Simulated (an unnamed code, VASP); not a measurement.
# HfTe2: VASP beside the unnamed code, part 2 of 2

Aim: how closely do two programs agree when they are given the same cell, functional and k mesh? The cell is taken from a series of runs on this material, whose earlier steps may have relaxed, scaled, displaced or heated it; both programs get it as it stands.

VASP 6.6.1 and the unnamed code.

So far: Set-up; VASP: zone-centre phonons, LDA.

### Step 3. The unnamed code: zone-centre phonons, LDA

Level of this step: the unnamed code beside VASP: Kohn-Sham DFT, plane waves, LDA (unnamed code).

The unnamed code runs on its PAW soft_1 files.

The same cell, functional (in two slightly different forms), mesh and smearing now go to the unnamed code, which takes its cutoff from its data sets.

The input, input.yaml:

```yaml
crystal:
  lattice:
    - [3.9159785178, 0.0, 0.0]
    - [-1.9579892589, 3.2925600749, 0.0]
    - [0.0, 0.0, 31.0]
  atoms:
    - { symbol: Hf, position: [0.3307913861, 0.6615827721, 0.3225806452] }
    - { symbol: Te, position: [0.6679376402, 0.3358752805, 0.3811009274] }
    - { symbol: Te, position: [0.6679376402, 0.3358752805, 0.264060363] }
  periodic: [true, true, false]
kpoints:
  mp_grid: { grid: [12, 12, 1] }
hamiltonian:
  xc: lda
  pseudopotentials: { kind: paw, paw: { folder: soft_1 }, xc_functional: pbe }
scf:
  occupations: { method: gaussian, width: 0.02 }
output:
  eigenvalues: true
phonons:
  method: dfpt
```

The run is started by

```
$ dft run input.yaml --threads 4 --pin off --max-ram 16384MiB --backend cpu --events-out ev --progress --plain --runs-dir out
```

Numbers of over 12 decimals in the logs are rounded to 6 here.

Output:

```text
Warning: crystal.symmetry: narrowed to the stabiliser of the run's FFT grids — unitary ops 4 → 2. A phonons.method: dfpt run fills in the rows of the dynamical matrix that it does not solve by its symmetry operations, which is exact only for operations that map its FFT grids onto themselves: filled in by any other, the frequencies could depend on the order in which like atoms are typed, or, by more than the grids' own error, on where the crystal sits among the grids' points. Excluded: 2 operations. The run can therefore solve more perturbations, solve them on more k-points, or both, and cost more. [rest of the remark cut]
Engine: dft, aarch64-unknown-linux-gnu
Pseudopotentials: kind: paw
Pseudopotential: Hf, paw, valence charge 26, recommended cutoff 420 eV (normal), soft_1/Hf.paw
Pseudopotential: Te, paw, valence charge 16, recommended cutoff 420 eV (normal), soft_1/Te.paw
Functional definition: SPW92
  exchange = slater_x
  correlation = pw_c
Crystal: 3 atoms, lattice volume = 399.701 Å³
Basis set: ecut = 420 eV, 7867 PW (Γ), exchange–correlation on 54×54×432 points (8 copies of the dense FFT grid, shifted against one another)
Bands: 35, of which v1, the nominal top of the filled ones, is band 29 counted from 1 (28 counted from 0)
Symmetry: 4 space group operations
k-points: 43 of 144 (irreducible under 2 space group operations, time reversal used)
Non-local potential: Hf, projectors of the file, l = 0: 3, l = 1: 2, l = 2: 2, l = 3: 3
Non-local potential: Te, projectors of the file, l = 0: 2, l = 1: 2, l = 2: 2, l = 3: 1
PAW form: soft (Blöchl's): semilocal exchange-correlation on the pseudo side does not see the compensation charge
PAW frozen core: Hf, regenerated for the run's functional, and the local potential with it (the file was generated under x = pbe(κ = 0.804, μ = 0.219515), c = pbe(β = 0.066725))
PAW frozen core: Te, regenerated for the run's functional, and the local potential with it (the file was generated under x = pbe(κ = 0.804, μ = 0.219515), c = pbe(β = 0.066725))
PAW one-centre angular grid: Hf, 590 points (default); XC on 64 Gauss nodes
PAW one-centre angular grid: Te, 590 points (default); XC on 64 Gauss nodes
Initial density: superposition of atomic densities (neutral atoms: chi_scale 0, normalization atom)
Initial wavefunctions: pseudopotential atomic-orbital guess
Functional: x = slater, c = lda
iter 1 solved again at ethr=1.98e-3 eV; its pass at ethr=3.10e-3 eV (dr2=1.15e0 eV) is discarded
SCF iter   1: F=—  HF=-29134.191522 eV  |F-HF|=—  |Δ(HF+E_count)|=         —  Δρ=1.41e-2  dr2=1.15e0  ethr=1.98e-3  ⟨swp⟩=1.4  Hψ=11878  notcnv=0
preconditioner: auto → Resta (q_TF=auto, 1.978 Å⁻¹)  ε∞=1.8  [insulator: Δε(μ)=0.412 eV  Ē_g=11.105 eV  σ=0.020 eV  W_gap=1.00  n_scr=56 (ndim 8)  ℏωp=10.2 eV  f_vac=0.751  D(μ)=0.00/eV (n_scr^D=0)  ε∞_Penn≈1.8  vacuum switching on, ρ_ref=8.9e-3 e/Å³]
SCF iter   2: F=—  HF=-29133.868380 eV  |F-HF|=—  |Δ(HF+E_count)|=   3.23e-1  Δρ=6.26e-3  dr2=1.90e-1  ethr=1.98e-3  ⟨swp⟩=4.0  Hψ=2692  notcnv=0
SCF iter   3: F=—  HF=-29133.865813 eV  |F-HF|=—  |Δ(HF+E_count)|=   2.57e-3  Δρ=3.84e-3  dr2=2.37e-1  ethr=3.28e-4  ⟨swp⟩=5.6  Hψ=4197  notcnv=0  defer=3
SCF iter   4: F=—  HF=-29133.828015 eV  |F-HF|=—  |Δ(HF+E_count)|=   3.78e-2  Δρ=1.49e-3  dr2=9.33e-3  ethr=3.28e-4  ⟨swp⟩=4.5  Hψ=2891  notcnv=0  defer=22
SCF iter   5: F=—  HF=-29133.827296 eV  |F-HF|=—  |Δ(HF+E_count)|=   7.19e-4  Δρ=3.80e-4  dr2=3.29e-4  ethr=1.61e-5  ⟨swp⟩=3.3  Hψ=3383  notcnv=0  defer=44
SCF iter   6: F=—  HF=-29133.827320 eV  |F-HF|=—  |Δ(HF+E_count)|=   2.44e-5  Δρ=1.21e-4  dr2=3.01e-5  ethr=5.67e-7  ⟨swp⟩=3.3  Hψ=3284  notcnv=0  defer=44
SCF iter   7: F=—  HF=-29133.827324 eV  |F-HF|=—  |Δ(HF+E_count)|=   4.15e-6  Δρ=5.03e-5  dr2=8.20e-6  ethr=5.19e-8  ⟨swp⟩=3.0  Hψ=3175  notcnv=0  defer=44
SCF iter   8: F=—  HF=-29133.827324 eV  |F-HF|=—  |Δ(HF+E_count)|=   5.00e-7  Δρ=1.49e-5  dr2=7.49e-7  ethr=1.41e-8  ⟨swp⟩=3.0  Hψ=3329  notcnv=0  defer=44
SCF iter   9: F=—  HF=-29133.827403 eV  |F-HF|=—  |Δ(HF+E_count)|=   7.90e-5  Δρ=4.39e-6  dr2=5.26e-8  ethr=1.29e-9  ⟨swp⟩=3.0  Hψ=3359  notcnv=0  defer=44
SCF iter  10: F=—  HF=-29133.827403 eV  |F-HF|=—  |Δ(HF+E_count)|=   5.76e-9  Δρ=2.08e-6  dr2=1.09e-8  ethr=9.08e-11  ⟨swp⟩=3.3  Hψ=3286  notcnv=0  defer=44
SCF iter  11: F=—  HF=-29133.827403 eV  |F-HF|=—  |Δ(HF+E_count)|=   3.22e-9  Δρ=1.31e-7  dr2=7.10e-11  ethr=1.88e-11  ⟨swp⟩=2.7  Hψ=2794  notcnv=0  defer=44
SCF iter  12: F=—  HF=-29133.827403 eV  |F-HF|=—  |Δ(HF+E_count)|=  1.20e-10  Δρ=2.40e-8  dr2=5.60e-12  ethr=1.00e-12  ⟨swp⟩=18.6  Hψ=12706  notcnv=0
SCF iter  13: F=—  HF=-29133.827403 eV  |F-HF|=—  |Δ(HF+E_count)|=  6.18e-11  Δρ=2.74e-8  dr2=1.73e-11  ethr=1.00e-12  ⟨swp⟩=8.0  Hψ=7765  notcnv=0
SCF iter  14: F=-29133.827403 eV  HF=-29133.827403 eV  |F-HF|=2.40e-10  |Δ(HF+E_count)|=  3.64e-11  Δρ=6.14e-9  dr2=1.51e-13  ethr=1.00e-12  ⟨swp⟩=6.9  Hψ=7257  notcnv=0
SCF 1 converged in 14 iterations: F = -29133.827403 eV  dr2 = 1.51e-13
  greatest PAW one-centre occupation: 0.999 electrons in one spin orbital (limit 2), on the Te atom at site 1 (counted from 0), in its partial waves of l = 2
DFPT response loops at Γ: preconditioner auto → none (the input reference at scf.mixing.eps_inf says where Resta's filter doesn't serve); β = 0.50; Broyden in place of MSR1
SCF converged after 14 iterations
Free energy (F): -29133.827403 eV
Harris-Foulkes:  -29133.827403 eV  (|F-HF|=2.40e-10)
Internal energy: -29133.827403 eV  (E = F + TS)
E sigma→0 (E₀):  -29133.827403 eV
Fermi energy:    -5.528607 eV
--- Per-component energies (eV) ---
  E_band       = -1587.597994
  E_kinetic    = 755.201806
  E_local      = -154472.498840  (includes V_loc(G=0)·N_el)
  E_nonlocal   = 217.920619
  E_hartree    = 76618.646934
  E_xc         = -507.144413
  E_vxc        = -458.655555  (∫ρ·V_xc dr)
  E_paw        = -16494.218199  (= ΣΔE_a)
  E_vpaw       = -866.860078  (= ΣTr[D̂ρ^β])
  E_aug_tail   = 0.000260  (compensation charges beyond the density's cutoff)
  E_ewald      = 64744.450059
  E_core_change = 3.814372  (= ΣΔE_core)
  E_smearing   = -0.000000  (= −TS)
  E_closure    = -0.000000  (closes the sum)
  Σ components = -29133.827403   (vs F -29133.827403, Δ=0.00e0)
--- Band table (eV; the first three rows and the last of 43) ---
  k-point 0: bands = [... 25 lower, -6.5764, -6.4600, -5.8216, -5.5928, -4.2910, -2.2608, -2.2321, -2.2121, ... 2 higher]
  k-point 1: bands = [... 25 lower, -6.7421, -6.5646, -5.9736, -5.7061, -4.3381, -2.4042, -2.3104, -2.2490, ... 2 higher]
  k-point 2: bands = [... 25 lower, -6.9310, -6.6185, -6.3271, -5.9712, -4.5515, -2.5795, -2.5112, -2.4948, ... 2 higher]
  k-point 42: bands = [... 25 lower, -8.3555, -7.7310, -7.5584, -6.2680, -4.7681, -2.8260, -2.4600, -1.8744, ... 2 higher]
--- Phonons (Γ-DFPT): 9 representative perturbations + reference, on 43 of 144 k-points (Σ response iterations 38) ---
  ASR residual: 2.980e-5 → 0.000e0 eV/Å²; symmetrization residual: 1.093e-5 eV/Å²
  The last average, over the group as it would stand without the narrowing to the FFT grids, took up to 2.043e-5 eV/Å² of the zone centre's force constants
  ASR residual per site (eV/Å²): 2.98e-5 1.46e-5 2.27e-5
  Γ frequencies (cm⁻¹): 0.00 0.00 0.00 51.00 59.23 123.05 133.47 159.07 177.18
  non-analytic LO–TO correction: not included (Born effective charges unavailable; polar crystals: no LO–TO splitting at Γ)
```

Wall time 2.5 min (4 threads of Arm Neoverse V2, shared host); peak memory 2 GiB.

### Step 4. Side by side

Known differences besides the potentials themselves: the unnamed code cuts the interaction across the vacuum, VASP repeats the sheet without a dipole correction; the data sets hold 58 valence electrons in the unnamed code (on its PAW soft_1 files) and 22 in VASP; the cutoff is 420 eV in the unnamed code and 500 eV in VASP; VASP's log shows a relativistic correction to its local exchange, the unnamed code's none. Total energies have different zeros and are not compared.

Both answers:

```csv
quantity,unnamed code,VASP,difference
optical mode 1 (cm⁻¹),51.0,50.1,+1.79 %
optical mode 2 (cm⁻¹),59.2,58.5,+1.22 %
optical mode 3 (cm⁻¹),123.0,122.9,+0.10 %
optical mode 4 (cm⁻¹),133.5,133.5,-0.02 %
optical mode 5 (cm⁻¹),159.1,159.7,-0.41 %
optical mode 6 (cm⁻¹),177.2,176.3,+0.48 %
```

Modes are paired by rising frequency, not by their patterns, so a pair may set unlike modes beside each other; they are those without the splitting of longitudinal modes. Where the cell holds vacuum, a pressure given here is an average over it and none of the material.

### Step 5. Outcome

| Property | Result |
| --- | --- |
| r.m.s. difference of the optical zone-centre modes, each program's sorted by frequency (zone-centre phonons, LDA) | 0.64 cm⁻¹ |
| difference in optical mode 1 (zone-centre phonons, LDA) | +1.8 % |

The r.m.s. difference of the optical zone-centre modes, each program's sorted by frequency is 0.64 cm⁻¹ (zone-centre phonons, LDA). The data sets hold unlike numbers of valence electrons (58 in the unnamed code and 22 in VASP), so part of the differences may come from the potentials. Among the rows given in per cent, the largest difference of the zone-centre phonons, LDA pair is in optical mode 1, +1.8 %. Such differences can come from data sets, numerical settings and the points named under the comparisons, not from the functional's error against experiment.

[Lines on the potential files, build, host, timing and source positions are cut from VASP's logs without a mark.]

[Logs are printed without paths, hosts, clocks, repeated set-up lines and the standing remarks that a program may print on its own settings, such as how far it seeks lower states.]

[Hosts, paths, dates, database ids (printed as entryN), source tags and the programs' standing remarks are cut or masked in the printed files.]

[VASP runs that did not converge can be left out without a line of their own.]
